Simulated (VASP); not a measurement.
Take RuSi (B20), without spin-orbit terms, in VASP with PAW potentials, and its band gap.

### Question
One run gives 0.31 eV. Which level is it?
A. PBE (own cell)
B. r2SCAN (own cell)
C. PBEsol (own cell)

### Answer
B, r2SCAN (own cell).  The others give 0.22 (PBE (own cell)), 0.22 (PBEsol (own cell)).

Only levels that ran to the end are used. Left out are those held back, those with too coarse a band path, GW runs whose mesh misses a band edge, hybrids' fits of cells that aren't cubic and levels without matching references; a question may draw on a part of the rest.

The compound is RuSi in the B20 structure.
